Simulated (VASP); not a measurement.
Input of a VASP 6.6.1 run:

File INCAR:

```
PREC = Accurate ; ENCUT = 600
EDIFF = 1E-7 ; ISMEAR = 1
SIGMA = 0.1 ; LREAL = F
LASPH = T ; NELM = 80
ALGO = Normal ; ISIF = 3
LWAVE = F ; LCHARG = F
GGA = PS ; IBRION = 2
NSW = 90 ; EDIFFG = -0.005
KPAR = 4
```

The input KPOINTS:

```
regular mesh
0
Gamma
  6 10 6
```

The input POSCAR:

```
YAlRh                                   
1.0
    6.7989529240      0.0000000000      0.0000000000
    0.0000000000      4.1756075632      0.0000000000
    0.0000000000      0.0000000000      7.8774949793
  Y               Al              Rh            
     4     4     4
Direct
     0.5349772173625523    0.2500000000000000    0.8193075260718276
     0.4650227826374476    0.7500000000000000    0.1806924739281724
     0.9650227826374477    0.7500000000000000    0.3193075260718277
     0.0349772173625523    0.2500000000000000    0.6806924739281724
     0.6383631118540197    0.2500000000000000    0.4389065959528756
     0.3616368881459803    0.7500000000000000    0.5610934040471244
     0.8616368881459803    0.7500000000000000    0.9389065959528756
     0.1383631118540198    0.2500000000000000    0.0610934040471244
     0.7659741426840747    0.2500000000000000    0.1188776409134520
     0.2340258573159252    0.7500000000000000    0.8811223590865480
     0.7340258573159253    0.7500000000000000    0.6188776409134520
     0.2659741426840749    0.2500000000000000    0.3811223590865480
```

Potentials or basis: VASP PAW PBE potentials, release 64 (Y_sv, Al, Rh_pv).

The run is started by

```sh
$ cat potpaw_PBE.64/Y_sv/POTCAR potpaw_PBE.64/Al/POTCAR potpaw_PBE.64/Rh_pv/POTCAR > POTCAR
$ mpirun -np 4 vasp_std > vasp.out
```

(1) Predict the relaxed volume.

(2) Predict the relaxed cell.

## Answers

(1) 18.62 Å³/atom.

(2) a = 6.797 Å, b = 4.175 Å, c = 7.875 Å, α = 90.00°, β = 90.00°, γ = 90.00°.

Caveat: the PAW data sets were made with another functional, which shifts forces and pressure a little.

The PBEsol cell relaxation behind this (12 atoms in its input) took 18 min of wall time on 4 MPI ranks of AMD EPYC 9R45 (Zen 5). The host was shared with other jobs.
